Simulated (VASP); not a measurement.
A convergence study with VASP on Pd (fcc): one setting is varied, all else stays as given below, so the limit is that of these other settings.

```xyz
1
Lattice="0.0000 1.9450 1.9450 1.9450 0.0000 1.9450 1.9450 1.9450 0.0000" Properties=species:S:1:pos:R:3 pbc="T T T"
Pd     0.0000     0.0000     0.0000
```

Method: PBE GGA, VASP's PBE PAW potentials (set 64) (plane waves; VASP). The tightest run used: 550 eV cut-off, 26×26×26 Γ-centred mesh, tetrahedra with Blöchl corrections, potentials Pd.

```csv
setting,E (eV/atom),pressure (GPa),irreducible k-points
3×3×3 mesh,-4.7028,16.56,4
4×4×4 mesh,-5.3740,7.41,8
5×5×5 mesh,-5.0223,10.09,10
6×6×6 mesh,-5.2671,6.87,16
7×7×7 mesh,-5.2015,8.07,20
8×8×8 mesh,-5.1956,7.55,29
9×9×9 mesh,-5.2122,7.33,35
10×10×10 mesh,-5.2049,7.17,47
11×11×11 mesh,-5.1987,7.43,56
```

### Question
These are the cheaper rows. Estimate the results at 26×26×26 mesh, and how far the last row shown lies from them.

### Answer

| quantity | tightest run | last row shown is off by |
|---|---|---|
| E (eV/atom) | -5.2038 | 0.0052 |
| pressure (GPa) | 7.12 | 0.31 |

The compound is Pd in the fcc structure. The cell was not relaxed at this level.
